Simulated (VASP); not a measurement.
An input for Quantum ESPRESSO's pw.x (written as the equivalent of a VASP run, and not itself run):

```
&CONTROL
  calculation = 'scf'
  pseudo_dir = './pseudo'
  outdir = './out'
  tprnfor = .true.
  tstress = .true.
/
&SYSTEM
  ibrav = 0
  nat = 3
  ntyp = 2
  ecutwfc = 76
  occupations = 'smearing'
  smearing = 'methfessel-paxton'
  degauss = 0.00735
  input_dft = 'pbesol'
/
&ELECTRONS
  conv_thr = 7.3e-09
  electron_maxstep = 100
/
ATOMIC_SPECIES
  Al 26.982 Al.upf
  B 10.810 B.upf
CELL_PARAMETERS angstrom
     1.4989123   -2.5961918   -0.0000000
     1.4989123    2.5961918   -0.0000000
     0.0000000    0.0000000    3.2711061
ATOMIC_POSITIONS crystal
  Al   0.0000000  0.0000000  1.0000000
  B    0.3500118  0.6833458  0.5000000
  B    0.6666670  0.3333330  0.5000000
K_POINTS automatic
  12 12 10 0 0 0
```

Q: Translate this input to VASP (INCAR, KPOINTS, POSCAR, choice of POTCAR).

A: One answer among several that fit: 
**INCAR**
```
! general
SYSTEM  =  AlB2
PREC    =  Accurate
ENCUT   =  600
LREAL   =  .FALSE.   ! projection in real space or not
LASPH   =  .TRUE.   ! aspherical one-centre terms

! electronic loop
EDIFF   =  1E-7   ! SCF stop (eV)
NELM    =  100
ALGO    =  Normal   ! blocked Davidson

! smearing
ISMEAR  =  1
SIGMA   =  0.1   ! width (eV)

! functional
GGA     =  PS

! ions
ISIF    =  2   ! forces and stress, cell fixed

! output
LWAVE   =  .FALSE.
LCHARG  =  .FALSE.
```

### KPOINTS
```
kpoints
0
G
 12 12 10
```

**POSCAR**
```
AlB2
1
    1.4989122960    -2.5961917931    -0.0000000000
    1.4989122960     2.5961917931    -0.0000000000
    0.0000000000     0.0000000000     3.2711060966
Al B
1 2
Direct
  0.0000000000   0.0000000000   1.0000000000
  0.3500117610   0.6833457610   0.5000000000
  0.6666670000   0.3333330000   0.5000000000
```

POTCAR, in this order: Al B (PBE.64 set). Program: vasp_std.

Limits of the translation: the potentials are each code's own (VASP's PAW set, PseudoDojo norm-conserving files in pw.x), so ENCUT and ecutwfc are chosen apart and not converted; conv_thr bounds pw.x's estimated SCF error, while EDIFF bounds the energy change between steps.

The compound is AlB2 in the AlB2 type structure. This cell was strained or had an atom moved on purpose.
